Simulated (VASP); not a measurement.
Method: PBE GGA, VASP's PBE PAW potentials (set 64) (plane waves; VASP).

Input for VASP

File POSCAR:
```
CeO2
3.8633890
  0.0017677642   0.7071056804   0.7071056804
  0.7071056804   0.0017677642   0.7071056804
  0.7088734446   0.7088734446   0.0000000000
Ce O
1 2
Cartesian
  0.0000000000   0.0000000000   0.0000000000
  0.3544367223   0.3544367223   0.3535528402
  1.0633101669   1.0633101669   1.0606585206
```

File KPOINTS:
```
Regular mesh
0
gamma
6 6 6
0 0 0
```

### INCAR
```
# general
SYSTEM =CeO2
PREC   =Accurate
ENCUT  =600
LREAL  =.FALSE.
LASPH  =.TRUE.

# electronic loop
EDIFF  =1E-7
NELM   =100
ALGO   =Normal
LMAXMIX=6

# smearing
ISMEAR =0
SIGMA  =0.05

# functional
GGA    =PE

# ions
ISIF   =2

# output
LWAVE  =.FALSE.
LCHARG =.FALSE.
```

POTCAR, in this order: Ce O (PBE.64 set). Program: vasp_std.

Output

OSZICAR:
```
       N       E                     dE             d eps       ncg     rms          rms(c)
DAV:   1     0.241122202945E+03    0.24112E+03   -0.12723E+04  1472   0.221E+03
DAV:   2     0.125720599911E+02   -0.22855E+03   -0.21936E+03  2168   0.319E+02
DAV:   3    -0.299978887852E+02   -0.42570E+02   -0.38621E+02  1960   0.157E+02
DAV:   4    -0.317268263206E+02   -0.17289E+01   -0.17287E+01  2088   0.350E+01
DAV:   5    -0.318362906894E+02   -0.10946E+00   -0.10946E+00  2568   0.769E+00    0.291E+01
DAV:   6    -0.299440623101E+02    0.18922E+01   -0.98285E+01  2192   0.593E+01    0.292E+01
DAV:   7    -0.284112148754E+02    0.15328E+01   -0.20683E+02  2248   0.133E+02    0.207E+01
DAV:   8    -0.277607134623E+02    0.65050E+00   -0.40160E+00  1784   0.216E+01    0.140E+01
DAV:   9    -0.263452745474E+02    0.14154E+01   -0.65069E+00  2208   0.212E+01    0.213E+00
DAV:  10    -0.262983261856E+02    0.46948E-01   -0.25591E-01  2624   0.449E+00    0.148E+00
DAV:  11    -0.262694489502E+02    0.28877E-01   -0.46152E-02  2160   0.210E+00    0.122E+00
DAV:  12    -0.262368976813E+02    0.32551E-01   -0.12327E-01  2128   0.324E+00    0.649E-01
DAV:  13    -0.262390393953E+02   -0.21417E-02   -0.12576E-01  2288   0.327E+00    0.836E-01
DAV:  14    -0.262350973750E+02    0.39420E-02   -0.64024E-02  2272   0.235E+00    0.230E-01
DAV:  15    -0.262349200558E+02    0.17732E-03   -0.50216E-03  2232   0.686E-01    0.745E-02
DAV:  16    -0.262348803011E+02    0.39755E-04   -0.10805E-03  2224   0.335E-01    0.384E-02
DAV:  17    -0.262348733687E+02    0.69324E-05   -0.32883E-04  2168   0.181E-01    0.204E-02
DAV:  18    -0.262348723611E+02    0.10076E-05   -0.10182E-05  2472   0.227E-02    0.163E-02
DAV:  19    -0.262348693367E+02    0.30244E-05   -0.14353E-05  2368   0.338E-02    0.405E-03
DAV:  20    -0.262348685297E+02    0.80695E-06   -0.33611E-06  2264   0.175E-02    0.239E-03
DAV:  21    -0.262348685094E+02    0.20344E-07   -0.90300E-08  1248   0.276E-03
   1 F= -.26234869E+02 E0= -.26234869E+02  d E =-.304356E-11
```

### OUTCAR
```
------------------------ aborting loop because EDIFF is reached ----------------------------------------
  FORCE on cell =-STRESS in cart. coord.  units (eV):
  Direction    XX          YY          ZZ          XY          YZ          ZX
  --------------------------------------------------------------------------------------
  Total       -0.0126791     -0.0126791     -0.0134903     -0.0635782      0.0000000      0.0000000
  in kB       -0.4982103     -0.4982103     -0.5300846     -2.4982329      0.0000000      0.0000000
  external PRESSURE =      -0.5088350 kB  Pullay stress =       0.0000000 kB
  volume of cell :       40.77
      direct lattice vectors                 reciprocal lattice vectors
     0.006829561  2.731824308  2.731824308    -0.183486592  0.183486592  0.183027876
     2.731824308  0.006829561  2.731824308     0.183486592 -0.183486592  0.183027876
     2.738653868  2.738653868  0.000000000     0.182571447  0.182571447 -0.183027876
 POSITION                                       TOTAL-FORCE (eV/Angst)
 -----------------------------------------------------------------------------------
      0.00000      0.00000      0.00000         0.000000      0.000000      0.000000
      1.36933      1.36933      1.36591         0.000000     -0.000000     -0.004990
      4.10798      4.10798      4.09774         0.000000     -0.000000      0.004990
 -----------------------------------------------------------------------------------
    total drift:                                0.000000     -0.000000      0.000000
  FREE ENERGIE OF THE ION-ELECTRON SYSTEM (eV)
  ---------------------------------------------------
  free  energy   TOTEN  =       -26.2348685094 eV

  energy  without entropy=      -26.2348685094  energy(sigma->0) =      -26.23486851
```
(Selected blocks of OUTCAR.)

The compound is CeO2 in the fluorite structure. This cell was strained or had an atom moved on purpose. The run is not spin-polarised, so no magnetic state was tried.
